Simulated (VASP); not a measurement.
Level of theory: PBE GGA, VASP's PBE PAW potentials (set 64) (plane waves; VASP).

VASP ran on this input.

### KPOINTS
```
Automatic mesh
0
gamma
 13 13 13
```

### INCAR
```
! general
SYSTEM  = HfN
PREC    = Accurate
ENCUT   = 520
LREAL   = .FALSE.
LASPH   = .TRUE.

! electronic loop
EDIFF   = 1E-6
NELM    = 100
ALGO    = Normal
LMAXMIX = 6

! smearing
ISMEAR  = 1
SIGMA   = 0.1

! functional
GGA     = PE

! ions
ISIF    = 2

! output
LWAVE   = .FALSE.
LCHARG  = .FALSE.
```

**POSCAR**
```
HfN
1.0
  0.0000000000   2.2751530000   2.2109660000
  2.2292200000   0.0000000000   2.2109660000
  2.2292200000   2.2751530000   0.0000000000
Hf N
1 1
Cartesian
  0.0000000000   0.0000000000   0.0000000000
  2.2492428540   2.2751530000   2.2109660000
```

POTCAR, in this order: Hf_pv N (PBE.64 set). Program: vasp_std.

Unless said otherwise, spin-orbit coupling is left out, though it shifts the bands of the heavy elements here.

Q: What does the run give for the energy per atom (σ→0), pressure, largest force, band gap (on the k-mesh)?

A: 
```json
{
  "energy per atom (σ→0)": "-10.853 eV/atom",
  "band gap (on the k-mesh)": "none (metal, semimetal or under 0.01 eV)",
  "pressure": "11.82 GPa",
  "largest_force": "0.280 eV/Å"
}
```

**OSZICAR**
```
...
DAV:   7    -0.217264381576E+02    0.47375E-01   -0.67704E-01  8788   0.755E+00    0.270E+01
DAV:   8    -0.217157574982E+02    0.10681E-01   -0.11367E-01  9007   0.315E+00    0.604E+00
DAV:   9    -0.217063959719E+02    0.93615E-02   -0.55357E-02  9016   0.163E+00    0.160E+00
DAV:  10    -0.217059465564E+02    0.44942E-03   -0.21407E-03  8927   0.428E-01    0.369E-01
DAV:  11    -0.217059518037E+02   -0.52473E-05   -0.22869E-04  9280   0.138E-01    0.706E-02
DAV:  12    -0.217059476428E+02    0.41609E-05   -0.12185E-05  8912   0.342E-02    0.352E-02
DAV:  13    -0.217059472377E+02    0.40512E-06   -0.82142E-07  5039   0.964E-03
   1 F= -.21705947E+02 E0= -.21705963E+02  d E =0.461345E-04
```

The compound is HfN in a distorted rock salt structure: the cubic cell is strained to a face-centred orthorhombic one, and the atoms are displaced from their ideal sites. Neither was relaxed, hence the pressure and the forces. The electron count is odd and the run is not spin-polarised, which forces a metal.
